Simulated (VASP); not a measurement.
Method: PBE GGA, VASP's PBE PAW potentials (set 64) (plane waves; VASP).

A VASP calculation is set up with these files.

KPOINTS:
```
k-points along high-symmetry lines
11
Line-mode
Reciprocal
  0.000000   0.000000   0.000000 ! GAMMA
 -0.000000   0.000000   0.500000 ! X

 -0.000000   0.000000   0.500000 ! X
 -0.500000   0.500000   0.500000 ! M

 -0.500000   0.500000   0.500000 ! M
  0.000000   0.000000   0.000000 ! GAMMA

  0.000000   0.000000   0.000000 ! GAMMA
  0.324380   0.324380  -0.324380 ! Z

 -0.324380   0.675620   0.324380 ! Z_0
 -0.500000   0.500000   0.500000 ! M

 -0.000000   0.000000   0.500000 ! X
  0.250000   0.250000   0.250000 ! P

  0.250000   0.250000   0.250000 ! P
  0.000000   0.500000  -0.000000 ! N

  0.000000   0.500000  -0.000000 ! N
  0.000000   0.000000   0.000000 ! GAMMA
```

**POSCAR**
```
Sn
1
   -2.9638902380     2.9638902380     1.6138987699
    2.9638902380    -2.9638902380     1.6138987699
    2.9638902380     2.9638902380    -1.6138987699
Sn
2
Direct
  0.2500000000   0.7500000000   0.5000000000
  0.0000000000   0.0000000000   0.0000000000
```

INCAR:
```
GGA  =  PE   # PBE
LCHARG  =  .FALSE.
ICHARG  =  11
SIGMA  =  0.05   # width (eV)
LREAL  =  .FALSE.
LASPH  =  .TRUE.
EDIFF  =  1E-7
PREC  =  Accurate
SYSTEM  =  Sn
ISMEAR  =  0
ALGO  =  Normal
NELM  =  100   # most electronic steps
LWAVE  =  .FALSE.
ENCUT  =  520   # plane-wave cut-off (eV)
LMAXMIX  =  4
LORBIT  =  11   # lm-projected
```

POTCAR, in this order: Sn_d (PBE.64 set). Program: vasp_std. Read from the step before: CHGCAR.

Output of the run:

### OSZICAR
```
       N       E                     dE             d eps       ncg     rms          rms(c)
DAV:   1     0.201550274545E+03    0.20155E+03   -0.15193E+04  3172   0.240E+03
DAV:   2     0.896390852819E+01   -0.19259E+03   -0.19033E+03  3168   0.453E+02
DAV:   3    -0.896958634054E+01   -0.17933E+02   -0.17710E+02  3684   0.140E+02
DAV:   4    -0.950463211907E+01   -0.53505E+00   -0.53371E+00  3620   0.262E+01
DAV:   5    -0.952555220903E+01   -0.20920E-01   -0.20919E-01  4328   0.474E+00
DAV:   6    -0.952605865273E+01   -0.50644E-03   -0.50644E-03  3746   0.606E-01
DAV:   7    -0.952608764164E+01   -0.28989E-04   -0.28989E-04  4420   0.123E-01
DAV:   8    -0.952608870884E+01   -0.10672E-05   -0.10671E-05  3800   0.179E-02
DAV:   9    -0.952608876602E+01   -0.57184E-07   -0.57145E-07  2600   0.319E-03
   1 F= -.95260888E+01 E0= -.95256456E+01  d E =-.886275E-03
```

### OUTCAR
```
 val. band max:        7.5690279862   @ k =   0.1622   0.1622  -0.1622

 cond. band min:       7.5908093469   @ k =   0.0000   0.0000   0.4500



 k-point     1 :       0.0000    0.0000    0.0000
  band No.  band energies     occupation
      1     -14.1533      2.00000
      2     -14.0843      2.00000
      3     -14.0403      2.00000
      4     -14.0345      2.00000
      5     -13.9045      2.00000
      6     -13.9045      2.00000
      7     -13.8949      2.00000
      8     -13.8949      2.00000
      9     -13.8156      2.00000
     10     -13.7176      2.00000
     11      -3.3690      2.00000
     12       3.6781      2.00000
     13       5.5810      2.00000
     14       5.5810      2.00000
     15      10.4847      0.00000
     16      13.4479      0.00000
     17      13.4479      0.00000
     18      14.0020      0.00000

 k-point     2 :       0.0000    0.0000    0.0500
  band No.  band energies     occupation
      1     -14.1515      2.00000
      2     -14.0846      2.00000
      3     -14.0388      2.00000
      4     -14.0357      2.00000
      5     -13.9053      2.00000
      6     -13.9034      2.00000
      7     -13.8943      2.00000
      8     -13.8942      2.00000
      9     -13.8167      2.00000
     10     -13.7195      2.00000
     11      -3.3473      2.00000
     12       3.4896      2.00000
     13       5.6066      2.00000
     14       5.7285      2.00000
     15      10.5860      0.00000
     16      13.1902      0.00000
     17      13.3159      0.00000
     18      14.0731      0.00000

 k-point     3 :       0.0000    0.0000    0.1000
  band No.  band energies     occupation
      1     -14.1460      2.00000
      2     -14.0855      2.00000
      3     -14.0393      2.00000
      4     -14.0343      2.00000
      5     -13.9079      2.00000
      6     -13.9004      2.00000
      7     -13.8929      2.00000
      8     -13.8921      2.00000
      9     -13.8199      2.00000
     10     -13.7250      2.00000
...
```

The density is held fixed in this step, so its total energy and stress have no physical meaning. Unless said otherwise, spin-orbit coupling is left out, though it shifts the bands of the heavy elements here.

The crystal is Sn in the beta structure. It was relaxed first. It is a metal: band 13 is filled at Γ and empty at X, so the "val. band max" and "cond. band min" lines only give the sampled levels on either side of the Fermi level, not a band gap.
